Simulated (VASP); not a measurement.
Calculation: modified Becke-Johnson potential (mBJ), VASP's PBE PAW potentials (set 64) (plane waves; VASP).

VASP ran on this input.

File POSCAR:
```
Ga7InAs8
1
    0.0000000000     5.8078940777     5.8078940777
    5.8078940777     0.0000000000     5.8078940777
    5.8078940777     5.8078940777     0.0000000000
Ga As In
7 8 1
Direct
  0.9998591127   0.9998591127   0.0001408873
  0.0000000000   0.0000000000   0.5000000000
  0.9998591127   0.5001408873   0.0001408873
  0.9998591127   0.5001408873   0.4998591127
  0.5001408873   0.9998591127   0.0001408873
  0.5001408873   0.9998591127   0.4998591127
  0.5001408873   0.5001408873   0.4998591127
  0.1250043566   0.1250043566   0.1249869301
  0.1250043566   0.1250043566   0.6250043566
  0.1109071308   0.6296976230   0.1296976230
  0.1250043566   0.6249869301   0.6250043566
  0.6296976230   0.1109071308   0.1296976230
  0.6249869301   0.1250043566   0.6250043566
  0.6296976230   0.6296976230   0.1296976230
  0.6296976230   0.6296976230   0.6109071308
  0.5000000000   0.5000000000   1.0000000000
```

### INCAR
```
SYSTEM = Ga7InAs8
PREC = Accurate
ENCUT = 400
EDIFF = 1E-6
NELM = 200
ALGO = Normal
LREAL = Auto
LASPH = .TRUE.
ISMEAR = 0
SIGMA = 0.05
METAGGA = MBJ
LMIXTAU = .TRUE.
LMAXMIX = 4
LWAVE = .FALSE.
LCHARG = .FALSE.
ISIF = 0
```

### KPOINTS
```
kpoints
0
G
4 4 4
```

POTCAR, in this order: Ga_d As In_d (PBE.64 set). Program: vasp_std. Read from the step before: WAVECAR.

Output of the run:

**OSZICAR**
```
       N       E                     dE             d eps       ncg     rms          rms(c)
DAV:   1     0.193448313247E+04    0.19345E+04   -0.15993E+01  1788   0.274E+01    0.337E+00
DAV:   2     0.193404917286E+04   -0.43396E+00   -0.10852E+01  1376   0.138E+01    0.791E+00
DAV:   3     0.193332918150E+04   -0.71999E+00   -0.54049E-01  1848   0.385E+00    0.911E+00
DAV:   4     0.193660748231E+04    0.32783E+01   -0.33407E-01  1524   0.288E+00    0.608E+00
DAV:   5     0.193915598931E+04    0.25485E+01   -0.33500E-01  1424   0.185E+00    0.343E+00
DAV:   6     0.193978069733E+04    0.62471E+00   -0.68474E-02  1520   0.796E-01    0.281E+00
DAV:   7     0.194020955838E+04    0.42886E+00   -0.13522E-02  1504   0.539E-01    0.221E+00
DAV:   8     0.194057249149E+04    0.36293E+00   -0.20774E-02  1442   0.496E-01    0.142E+00
DAV:   9     0.194091107132E+04    0.33858E+00   -0.76311E-03  1572   0.375E-01    0.757E-01
DAV:  10     0.194115683104E+04    0.24576E+00   -0.84491E-03  1488   0.308E-01    0.346E-01
DAV:  11     0.194140660907E+04    0.24978E+00   -0.64608E-03  1598   0.330E-01    0.989E-02
DAV:  12     0.194151528799E+04    0.10868E+00   -0.32586E-03  1496   0.215E-01    0.130E-01
DAV:  13     0.194148618989E+04   -0.29098E-01   -0.48412E-04  1498   0.930E-02    0.114E-01
DAV:  14     0.194147838610E+04   -0.78038E-02   -0.30405E-05  1840   0.276E-02    0.105E-01
DAV:  15     0.194148508406E+04    0.66980E-02   -0.54575E-06  1320   0.144E-02    0.120E-01
DAV:  16     0.194146454382E+04   -0.20540E-01   -0.22760E-05  1260   0.237E-02    0.917E-02
DAV:  17     0.194142298866E+04   -0.41555E-01   -0.62261E-05  1460   0.444E-02    0.398E-02
DAV:  18     0.194142011328E+04   -0.28754E-02   -0.22560E-05  1530   0.211E-02    0.270E-02
DAV:  19     0.194141995698E+04   -0.15630E-03   -0.20776E-06  1066   0.621E-03    0.225E-02
DAV:  20     0.194141928708E+04   -0.66990E-03   -0.31740E-07   814   0.282E-03    0.213E-02
DAV:  21     0.194141772809E+04   -0.15590E-02   -0.45646E-07   814   0.259E-03    0.190E-02
DAV:  22     0.194141159897E+04   -0.61291E-02   -0.23790E-06  1068   0.706E-03    0.568E-03
DAV:  23     0.194141584157E+04    0.42426E-02   -0.60684E-07   814   0.415E-03    0.351E-03
DAV:  24     0.194141590387E+04    0.62299E-04   -0.98134E-08   814   0.193E-03    0.327E-03
DAV:  25     0.194141566096E+04   -0.24291E-03   -0.83712E-08   814   0.120E-03    0.178E-03
DAV:  26     0.194141591460E+04    0.25364E-03   -0.87035E-08   814   0.165E-03    0.104E-03
DAV:  27     0.194141558350E+04   -0.33110E-03   -0.69938E-08   814   0.131E-03    0.141E-03
DAV:  28     0.194141600279E+04    0.41929E-03   -0.29400E-08   814   0.931E-04    0.948E-04
DAV:  29     0.194141628168E+04    0.27888E-03   -0.16136E-08   814   0.637E-04    0.753E-04
DAV:  30     0.194141635495E+04    0.73273E-04   -0.84808E-09   814   0.477E-04    0.526E-04
DAV:  31     0.194141654258E+04    0.18763E-03   -0.56495E-09   802   0.330E-04    0.487E-04
DAV:  32     0.194141652734E+04   -0.15246E-04   -0.34388E-09   796   0.303E-04    0.386E-04
DAV:  33     0.194141660083E+04    0.73491E-04   -0.19282E-09   796   0.217E-04    0.347E-04
DAV:  34     0.194141654795E+04   -0.52880E-04   -0.15504E-09   796   0.243E-04    0.117E-04
DAV:  35     0.194141647355E+04   -0.74400E-04   -0.12101E-09   796   0.165E-04    0.559E-05
DAV:  36     0.194141648178E+04    0.82267E-05   -0.79292E-10   796   0.116E-04    0.539E-05
DAV:  37     0.194141648123E+04   -0.54801E-06   -0.61087E-10   796   0.879E-05
   1 F= 0.19414165E+04 E0= 0.19414165E+04  d E =-.114447E-11
```

OUTCAR:
```
------------------------ aborting loop because EDIFF is reached ----------------------------------------
  volume of cell :      391.82
      direct lattice vectors                 reciprocal lattice vectors
     0.000000000  5.807894078  5.807894078    -0.086089724  0.086089724  0.086089724
     5.807894078  0.000000000  5.807894078     0.086089724 -0.086089724  0.086089724
     5.807894078  5.807894078  0.000000000     0.086089724  0.086089724 -0.086089724
 POSITION                                       TOTAL-FORCE (eV/Angst)
 -----------------------------------------------------------------------------------
      5.80789      5.80789     11.61415         0.000000      0.000000     -0.465460
      2.90395      2.90395      0.00000         0.000000      0.000000      0.000000
      2.90558      5.80789      8.71184         0.465460      0.000000      0.000000
      5.80789      8.71020      8.71184         0.000000     -0.465460      0.000000
      5.80789      2.90558      8.71184         0.000000      0.465460      0.000000
      8.71020      5.80789      8.71184        -0.465460      0.000000      0.000000
      5.80789      5.80789      5.80953         0.000000      0.000000      0.465460
      1.45192      1.45192      1.45202         0.011342      0.011342     -0.011342
      4.35597      4.35597      1.45202        -0.011342     -0.011342     -0.011342
      4.41049      1.39741      4.30135        -0.033619      0.033619      0.033619
      7.25982      4.35597      4.35587         0.011342     -0.011342      0.011342
      1.39741      4.41049      4.30135         0.033619     -0.033619      0.033619
      4.35597      7.25982      4.35587        -0.011342      0.011342      0.011342
      4.41049      4.41049      7.31443        -0.033619     -0.033619     -0.033619
      7.20530      7.20530      7.31443         0.033619      0.033619     -0.033619
      2.90395      2.90395      5.80789         0.000000      0.000000      0.000000
 -----------------------------------------------------------------------------------
    total drift:                                0.001809      0.001809      0.001806
  FREE ENERGIE OF THE ION-ELECTRON SYSTEM (eV)
  ---------------------------------------------------
  free  energy   TOTEN  =      1941.4164812271 eV

  energy  without entropy=     1941.4164812271  energy(sigma->0) =     1941.41648123

     CMBJ =    1.0000

     CMBJA=   -0.0120

     CMBJB=    1.0230

     CMBJE=    0.5000

    CMBJ =    1.2292
```
(Selected blocks of OUTCAR.)

File OUTCAR:
```
 val. band max:        3.5488635366   @ k =   0.0000   0.0000   0.0000

 cond. band min:       4.4904616451   @ k =   0.0000   0.0000   0.0000


 Fermi energy:         3.7768656222

 k-point     1 :       0.0000    0.0000    0.0000
  band No.  band energies     occupation
      1     -11.4976      2.00000
      2     -11.4976      2.00000
      3     -11.4976      2.00000
      4     -11.4712      2.00000
      5     -11.4712      2.00000
      6     -11.4712      2.00000
      7     -11.4702      2.00000
      8     -11.4215      2.00000
      9     -11.4215      2.00000
     10     -11.4213      2.00000
     11     -11.4067      2.00000
     12     -11.4067      2.00000
     13     -11.4067      2.00000
     14     -11.4051      2.00000
     15     -11.4051      2.00000
     16     -11.4037      2.00000
     17     -11.4037      2.00000
     18     -11.4035      2.00000
     19     -11.3839      2.00000
     20     -11.3838      2.00000
     21     -11.3838      2.00000
     22     -11.3543      2.00000
     23     -11.3543      2.00000
     24     -11.3342      2.00000
     25     -11.3326      2.00000
     26     -11.3326      2.00000
     27     -11.3250      2.00000
     28     -11.3249      2.00000
     29     -11.3249      2.00000
     30     -11.3185      2.00000
     31     -11.3185      2.00000
     32     -11.3185      2.00000
     33     -11.3168      2.00000
     34     -11.3126      2.00000
     35     -11.3126      2.00000
     36     -11.0669      2.00000
     37     -11.0669      2.00000
     38     -11.0664      2.00000
     39     -10.9142      2.00000
     40     -10.9142      2.00000
     41      -8.4451      2.00000
     42      -6.9279      2.00000
     43      -6.9279      2.00000
     44      -6.9279      2.00000
     45      -6.9108      2.00000
     46      -6.2870      2.00000
     47      -6.2868      2.00000
     48      -6.2868      2.00000
     49      -2.6423      2.00000
     50      -2.6423      2.00000
     51      -2.5035      2.00000
...
```

mBJ is a potential without an energy functional, so only the levels count. Unless said otherwise, spin-orbit coupling is left out, though it shifts the bands of the heavy elements here.

The cell's shape comes from a PBE relaxation.
